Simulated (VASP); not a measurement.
# Si37PO30 (an interface model) in VASP: single point with PBE

Aim: the single point of Si37PO30 (an interface model) with PBE.

Program: VASP 6.6.1. These are calculated values, not measurements. Logs are shortened: lines on timing, memory, paths and dates and some standing lists are left out, and cuts for length are marked.

### 1 The crystal as given

The cell holds a interface, 68 atoms: a = 7.680 Å, b = 7.680 Å, c = 19.869 Å, α = 101.81°, β = 89.90°, γ = 90.00°.

The cell was built by a generator and needn't be a form met in nature.

### 2 Single point, PBE

The input, INCAR:

```
PREC = Accurate
ENCUT = 400
EDIFF = 1E-7
ISMEAR = 0
SIGMA = 0.02
LREAL = False
LASPH = True
NELM = 80
ALGO = Fast
ISIF = 2
LWAVE = False
LCHARG = False
GGA = PE
NELECT = 332
```

The input, KPOINTS:

```
regular mesh
0
Gamma
  2 2 1
```

The input, POSCAR:

```
Si37PO30
1.0
    7.6799969400      0.0000352300      0.0068515500
    0.0000352300      7.6795939000     -0.0789777700
    0.0173134200     -3.8655216700     19.4891854700
P Si O
1 37 30
Direct
    0.2509378100      0.5132896600      0.9386390900
    0.3279103400      0.2377303700      0.0250998800
    0.1709329600      0.7659116300      0.0197232600
    0.7291293000      0.2427706800      0.0057920900
    0.7856863000      0.7178535700      0.0081065800
    0.2465874400      0.0236059800      0.9273508900
    0.7487396100      0.4489364500      0.9321915400
    0.7650480600      0.9534853100      0.9405056400
    0.4984759300      0.4477038600      0.8653605300
    0.5071008600      0.9281282700      0.8694787800
    0.0017974500      0.4352757100      0.8652516800
    0.9954331200      0.9628122600      0.8583371900
    0.5029286600      0.6523039100      0.7915390500
    0.4924134600      0.1528522900      0.8010983400
    0.0050920500      0.6621046600      0.7992778300
    0.9892001300      0.1624827800      0.7852228900
    0.7604855800      0.6277524900      0.7251655300
    0.7288522800      0.1167650800      0.7226381300
    0.2454119600      0.6086149200      0.7247152700
    0.2545963700      0.1212912900      0.7240824600
    0.7465224200      0.8297287800      0.6480352900
    0.7462061500      0.3389420000      0.6591803800
    0.2479007600      0.8311261300      0.6604795200
    0.2520428100      0.3252213800      0.6474985800
    0.0125601000      0.8399046100      0.5864904600
    0.9850316200      0.2504935000      0.5864928300
    0.4824693800      0.7509492700      0.5856434300
    0.5138718300      0.3425979000      0.5840237600
    0.0188501800      0.2915567000      0.1225097000
    0.4868627000      0.7996969600      0.1216325200
    0.2476097000      0.5956491500      0.2108289500
    0.7481342100      0.0934448800      0.2077964900
    0.4991337900      0.3903045700      0.2971805800
    0.9979728400      0.8937148400      0.2975111900
    0.7485980600      0.6881079700      0.3853394100
    0.2482435300      0.1892618800      0.3854156600
    0.9993615200      0.4858237500      0.4733142700
    0.4979832900      0.9866406900      0.4729106700
    0.2759761700      0.4331614000      0.0109652900
    0.1282349700      0.9232121200      0.9795560200
    0.0843556000      0.4819673500      0.1692678500
    0.9085816600      0.1639267400      0.1646199200
    0.5880144000      0.9754037200      0.1654290200
    0.4103321900      0.6630906200      0.1680304300
    0.3426235500      0.4646694600      0.2548980900
    0.1541342100      0.7752197800      0.2543496700
    0.8448575400      0.9651497500      0.2526513100
    0.6510236800      0.2706393900      0.2515511100
    0.5965621600      0.5670839100      0.3411227100
    0.4046592900      0.2589216400      0.3416247800
    0.0925126200      0.0722371700      0.3417713100
    0.9021812800      0.7627191300      0.3417125900
    0.8412058900      0.5500745800      0.4283865600
    0.6543419100      0.8714785900      0.4279141600
    0.3385347800      0.0497878000      0.4283642400
    0.1577529800      0.3748262100      0.4280076600
    0.2035168300      0.2035857500      0.0891076300
    0.8830767900      0.3204993900      0.0622113200
    0.6317370500      0.7082239900      0.0653264900
    0.3147122200      0.8438503600      0.0793489100
    0.5365273900      0.2407143200      0.0457807200
    0.9760977400      0.7283683500      0.0498773600
    0.0631764200      0.6732325100      0.5221250300
    0.9357747800      0.3495961000      0.5221137900
    0.9998354000      0.0302031300      0.5580078900
    0.5657627600      0.1748044100      0.5201849300
    0.4320439400      0.8547804400      0.5229086700
    0.4955657800      0.5314481400      0.5549410500
```

Potentials or basis: VASP PAW PBE potentials, release 64 (P, Si, O).

On the command line:

```bash
cat potpaw_PBE.64/P/POTCAR potpaw_PBE.64/Si/POTCAR potpaw_PBE.64/O/POTCAR > POTCAR
mpirun -np 1 vasp_std > vasp.out
```

OUTCAR:

```text
PREC = Accurate
   ENCUT = 400
   EDIFF = 1E-7
   ISMEAR = 0
   LREAL = False
   LASPH = True
   NELM = 80
   ISIF = 2
   GGA = PE
   NELECT = 332

 ion  position               nearest neighbor table
   1  0.251  0.513  0.939-  39 1.69   3 2.34   9 2.38  11 2.41   2 3.04
   2  0.328  0.238  0.025-  39 1.63  57 1.65  61 1.65   6 2.36  29 3.03   1 3.04   4 3.11
   3  0.171  0.766  0.020-  40 1.61  60 1.64  62 1.66   1 2.34   5 2.99   6 3.02  30 3.14
   4  0.729  0.243  0.006-  58 1.66  61 1.68   8 2.35   7 2.37   2 3.11
   5  0.786  0.718  0.008-  59 1.65  62 1.68   7 2.31   8 2.47   3 2.99
   6  0.247  0.024  0.927-  40 1.68  10 2.35   2 2.36  12 2.36   3 3.02
   7  0.749  0.449  0.932-   5 2.31   9 2.34  11 2.34   4 2.37
   8  0.765  0.953  0.941-   4 2.35  12 2.42  10 2.42   5 2.47
   9  0.498  0.448  0.865-   7 2.34  13 2.36  14 2.36   1 2.38
  10  0.507  0.928  0.869-   6 2.35  13 2.35  14 2.41   8 2.42
  11  0.002  0.435  0.865-   7 2.34  16 2.36  15 2.38   1 2.41
  12  0.995  0.963  0.858-  16 2.32   6 2.36  15 2.37   8 2.42
[... 12 lines left out ...]
  25  0.013  0.840  0.586-  63 1.66  65 1.67  23 2.34  21 2.39
  26  0.985  0.250  0.586-  64 1.66  65 1.67  22 2.35  24 2.39
  27  0.482  0.751  0.586-  67 1.66  68 1.67  23 2.33  21 2.39  28 3.14
  28  0.514  0.343  0.584-  66 1.66  68 1.67  22 2.33  24 2.39  27 3.14  38 3.15
  29  0.019  0.292  0.123-  58 1.64  41 1.64  42 1.65  57 1.65   2 3.03
  30  0.487  0.800  0.122-  59 1.63  60 1.64  44 1.64  43 1.64   3 3.14
  31  0.248  0.596  0.211-  45 1.64  46 1.64  41 1.65  44 1.65
  32  0.748  0.093  0.208-  48 1.64  47 1.64  42 1.65  43 1.65
  33  0.499  0.390  0.297-  45 1.64  49 1.64  48 1.64  50 1.64
  34  0.998  0.894  0.298-  46 1.64  47 1.64  52 1.64  51 1.64
  35  0.749  0.688  0.385-  49 1.63  52 1.63  54 1.65  53 1.65
  36  0.248  0.189  0.385-  50 1.63  51 1.64  55 1.65  56 1.65
  37  0.999  0.486  0.473-  63 1.64  64 1.64  56 1.64  53 1.64
  38  0.498  0.987  0.473-  67 1.64  66 1.64  54 1.64  55 1.64  28 3.15
  39  0.276  0.433  0.011-   2 1.63   1 1.69
  40  0.128  0.923  0.980-   3 1.61   6 1.68
  41  0.084  0.482  0.169-  29 1.64  31 1.65
  42  0.909  0.164  0.165-  29 1.65  32 1.65
  43  0.588  0.975  0.165-  30 1.64  32 1.65
  44  0.410  0.663  0.168-  30 1.64  31 1.65
[... 22 lines left out ...]
  67  0.432  0.855  0.523-  38 1.64  27 1.66
  68  0.496  0.531  0.555-  28 1.67  27 1.67

  LATTYP: Found a triclinic cell.
 ALAT       =    10.8611601543
 B/A-ratio  =     0.7071067812
 C/A-ratio  =     2.5016667510
 COS(alpha) =     0.0012764544
 COS(beta)  =     0.4946948501
 COS(gamma) =     0.7071067811

  Lattice vectors:

 A1 = (  -7.6800321700,  -7.6796291300,   0.0721262200)
 A2 = (  -7.6799969400,  -0.0000352300,  -0.0068515500)
 A3 = (  -0.0174191100, -19.1732600300, -19.2522521600)

Analysis of symmetry for initial positions (statically):
=====================================================================
 Subroutine PRICEL returns:
 Original cell was already a primitive cell.

 Routine SETGRP: Setting up the symmetry group for a
 triclinic supercell.

 Subroutine GETGRP returns: Found  1 space group operations
 (whereof  1 operations were pure point group operations)
 out of a pool of  2 trial point group operations.

The static configuration has the point symmetry C_1 .

Analysis of symmetry for dynamics (positions and initial velocities):
=====================================================================
 Subroutine PRICEL returns:
 Original cell was already a primitive cell.

 Routine SETGRP: Setting up the symmetry group for a
 triclinic supercell.

 Subroutine GETGRP returns: Found  1 space group operations
 (whereof  1 operations were pure point group operations)
 out of a pool of  2 trial point group operations.

The dynamic configuration has the point symmetry C_1 .

[... 164 lines left out ...]
 Grid dimensions read from file:
 generate k-points for:    2    2    1

 Generating k-lattice:

  Cartesian coordinates                     Fractional coordinates (reciprocal lattice)
     0.065104244 -0.000000895 -0.000058014     0.500000000  0.000000000  0.000000000
    -0.000011843  0.065240686  0.012939971     0.000000000  0.500000000  0.000000000
    -0.000045872  0.000528762  0.051415424     0.000000000 -0.000000000  1.000000000

  Length of vectors
     0.065104270  0.066511578  0.051418163

  Shift w.r.t. Gamma in fractional coordinates (k-lattice)
     0.000000000  0.000000000  0.000000000

 Subroutine IBZKPT returns following result:
 ===========================================

 Found      4 irreducible k-points:

 Following reciprocal coordinates:
            Coordinates               Weight
  0.000000  0.000000  0.000000      1.000000
  0.500000  0.000000 -0.000000      1.000000
 -0.000000  0.500000  0.000000      1.000000
  0.500000  0.500000  0.000000      1.000000
   k-points           NKPTS =      4   k-points in BZ     NKDIM =      4   number of bands    NBANDS=    201
   number of dos      NEDOS =    301   number of ions     NIONS =     68
   total plane-waves  NPLWV = 350000
   dimension x,y,z NGX =    50 NGY =   50 NGZ =  140
   dimension x,y,z NGXF=   100 NGYF=  100 NGZF=  280
   ions per type =               1  37  30
   NGX,Y,Z   is equivalent  to a cutoff of  10.82, 10.82, 11.71 a.u.
   NGXF,Y,Z  is equivalent  to a cutoff of  21.65, 21.65, 23.43 a.u.
 SYSTEM =  unknown system
   PREC   = accura    normal or accurate (medium, high low for compatibility)
   ISTART =      0    job   : 0-new  1-cont  2-samecut
   ICHARG =      2    charge: 1-file 2-atom 10-const
   ISPIN  =      1    spin polarized calculation?
   LNONCOLLINEAR =      F non collinear calculations
   LSORBIT =      F    spin-orbit coupling
   LASPH  =      T    aspherical Exc in radial PAW
   ENCUT  =  400.0 eV  29.40 Ry    5.42 a.u.  12.52 12.52 32.40*2*pi/ulx,y,z
   NELM   =     80;   NELMIN=  2; NELMDL= -5     # of ELM steps
   EDIFF  = 0.1E-06   stopping-criterion for ELM
   LREAL  =      F    real-space projection
   EDIFFG = 0.1E-05   stopping-criterion for IOM
   NSW    =      0    number of steps for IOM
   IBRION =     -1    ionic relax: 0-MD 1-quasi-New 2-CG
   NFREE  =      0    steps in history (QN), initial steepest desc. (CG)
   ISIF   =      2    stress and relaxation
   ISYM   =      2    0-nonsym 1-usesym 2-fastsym
   POTIM  = 0.5000    time-step for ionic-motion
   TEBEG  =    0.0;   TEEND  =   0.0 temperature during run
   PSTRESS=    0.0 pullay stress
   NELECT =     332.0000    total number of electrons
   NUPDOWN=      -1.0000    fix difference up-down
   EMIN   =  10.00;   EMAX   =-10.00  energy-range for DOS
   EFERMI =   0.00;   METHOD = LEGACY
   ISMEAR =     0;   SIGMA  =   0.02  broadening in eV -4-tet -1-fermi 0-gaus
   EFERMI_NEDOS =   21; number of points for ismear=-14 and -15
   IALGO  =     68    algorithm
   IMIX   =      4    mixing-type and parameters
     AMIX     =   0.40;   BMIX     =  1.00
     AMIX_MAG =   1.60;   BMIX_MAG =  1.00
  volume/ion in A,a.u.               =      16.87       113.84
  Fermi-wavevector in a.u.,A,eV,Ry     =   1.082893  2.046371 15.954972  1.172657
  Thomas-Fermi vector in A             =   2.218946
   LORBIT       =      0    0 simple, 1 ext, 2 COOP (PROOUT), +10 PAW based schemes
   GGA     = PE    functional components
   LHFCALC =     F    Hartree Fock is set to
   AEXX    =    0.0000 exact exchange contribution
   IVDW    =     0    specifies the selected vdW correction
   LEPSILON=     F    determine dielectric tensor
   LRPA    =     F    only Hartree local field effects (RPA)
 non-spin polarized calculation
 RMM-DIIS sequential band-by-band and
 Gauss-broadening in eV      SIGMA  =   0.02
  energy-cutoff  :      400.00
  volume of cell :     1147.11
 maximum number of plane-waves:     20859
   NGX = 25   NGY = 25   NGZ = 65

 number of electron     331.9999978 magnetization

 Free energy of the ion-electron system (eV)
  ---------------------------------------------------
  ext. energy  EPLUGINS =         0.00000000
  ---------------------------------------------------
  free energy    TOTEN  =      -474.48864117 eV

  energy without entropy =     -474.48864117  energy(sigma->0) =     -474.48864117

 E-fermi :   3.6062     XC(G=0):  -8.6543

 val. band max:        3.4438873366   @ k =   0.0000   0.0000   0.0000
 cond. band min:       4.1820076757   @ k =   0.0000   0.0000   0.0000
 fundamental gap:      0.7381203391
 Fermi energy:         3.6062391084

 k-point     1 :       0.0000    0.0000    0.0000
  band No.  band energies     occupation
      1     -18.2611      2.00000
      2     -17.8421      2.00000
      3     -17.4650      2.00000
      4     -17.3720      2.00000
      5     -17.3048      2.00000
      6     -17.1561      2.00000
[... 713 lines left out ...]
    177       6.4000      0.00000
    178       6.5420      0.00000
 [bands above 178 left out]

------------------------ aborting loop because EDIFF is reached ----------------------------------------

  FORCE on cell =-STRESS in cart. coord.  units (eV):
  Direction    XX          YY          ZZ          XY          YZ          ZX
  --------------------------------------------------------------------------------------
  -------------------------------------------------------------------------------------
  Total      -46.3567799    -38.0240249    -31.2046935      0.5402226     -0.4592981      0.0443959
  in kB      -64.7467484    -53.1083475    -43.5837528      0.7545316     -0.6415040      0.0620080
  external PRESSURE =     -53.8129496 kB  Pullay stress =       0.0000000 kB

 VOLUME and BASIS-vectors are now :
 -----------------------------------------------------------------------------
  energy-cutoff  :      400.00
  volume of cell :     1147.11
      direct lattice vectors                 reciprocal lattice vectors
     7.679996940  0.000035230  0.006851550     0.130208489 -0.000001791 -0.000116027
     0.000035230  7.679593900 -0.078977770    -0.000023687  0.130481371  0.025879941
     0.017313420 -3.865521670 19.489185470    -0.000045872  0.000528762  0.051415424

 POSITION                                       TOTAL-FORCE (eV/Angst)
 -----------------------------------------------------------------------------------
      1.94347      0.31354     18.25449        -0.086563     -0.285131      0.673901
      2.51879      1.72866      0.47265         0.251785     -1.107798      0.499067
      1.31313      5.80566      0.32507        -0.325854      0.485820      1.070564
      5.59982      1.84202      0.09871         0.168726     -0.100588      0.332426
      6.03423      5.48152      0.10668        -0.335000      0.089794      0.195358
      1.90985     -3.40340     18.07314         0.091145      0.170274     -0.229473
[... 60 lines left out ...]
      3.32718      4.54307     10.12652         0.035864     -0.257211      0.499514
      3.81557      1.93619     10.77677         0.033088      0.067824      0.244243
 -----------------------------------------------------------------------------------
    total drift:                               -0.003176      0.002352     -0.001422

  FREE ENERGIE OF THE ION-ELECTRON SYSTEM (eV)
  ---------------------------------------------------
  free  energy   TOTEN  =      -474.4886411669 eV

  energy  without entropy=     -474.4886411669  energy(sigma->0) =     -474.48864117
```

Wall time 17 min (1 thread of Intel Xeon 6975P-C (Granite Rapids), shared host); peak memory 0.98 GiB.

What came out:

| Property | Result |
| --- | --- |
| Free energy | -474.4886 eV |
| Largest force | 2.037 eV/Å |
| Band gap on the k mesh | 0.74 eV, direct |

Forces on the atoms (eV/Å):
```
P   -0.087 -0.285  0.674
Si   0.252 -1.108  0.499
Si  -0.326  0.486  1.071
Si   0.169 -0.101  0.332
Si  -0.335  0.090  0.195
Si   0.091  0.170 -0.229
Si  -0.007 -0.029  0.398
Si  -0.022  0.011  0.000
Si   0.109 -0.054 -0.093
Si   0.083  0.019  0.076
Si  -0.092  0.090 -0.079
Si  -0.046  0.002  0.047
Si  -0.247  0.185  0.015
Si  -0.249 -0.163  0.083
Si   0.271  0.190  0.050
Si   0.226 -0.187  0.003
Si  -0.006 -0.242  0.020
Si   0.018  0.260  0.004
Si   0.003 -0.071 -0.061
Si   0.015  0.051 -0.071
Si  -0.007 -0.003  0.097
Si  -0.015  0.001  0.010
Si  -0.006  0.005  0.062
Si  -0.003  0.003  0.034
Si   0.199 -0.022 -0.452
Si  -0.025  0.080 -0.414
Si  -0.189  0.023 -0.448
Si   0.034 -0.096 -0.413
Si  -0.266  0.009  0.853
Si   0.398 -0.066  1.015
Si  -0.027 -0.015  0.602
Si   0.022  0.044  0.532
Si   0.020 -0.004  0.147
Si  -0.015  0.013  0.157
Si  -0.002 -0.005 -0.269
Si  -0.002 -0.006 -0.261
Si  -0.012 -0.035 -0.684
Si   0.005  0.025 -0.682
O   -0.378  1.692 -1.069
O    0.235 -0.778 -0.047
O   -0.060 -0.140 -0.355
O    0.165  0.135 -0.339
O   -0.212 -0.193 -0.378
O    0.091  0.183 -0.407
O   -0.070  0.091 -0.181
O    0.077 -0.087 -0.183
O   -0.064  0.075 -0.174
O    0.058 -0.088 -0.167
O    0.020  0.003  0.030
O   -0.023 -0.001  0.027
O    0.021  0.000  0.026
O   -0.019 -0.002  0.028
O    0.111 -0.070  0.238
O   -0.114  0.072  0.237
O    0.113 -0.076  0.232
O   -0.112  0.079  0.234
O    0.322  0.122 -0.530
O   -0.176  0.050 -0.451
O    0.187 -0.040 -0.442
O   -0.506 -0.248 -0.962
O   -0.201  0.134 -0.216
O    0.605 -0.205 -0.377
O   -0.039  0.267  0.498
O   -0.004 -0.228  0.464
O   -0.030 -0.061  0.240
O    0.001  0.235  0.459
O    0.036 -0.257  0.500
O    0.033  0.068  0.244
```

Caveat: the cell is charged against a uniform background, so pressure and absolute levels hang on convention; the cutoff is under 1.25 times the usual one of these potentials, so pressure, stress and relaxed cells hold a basis-set (Pulay) error.
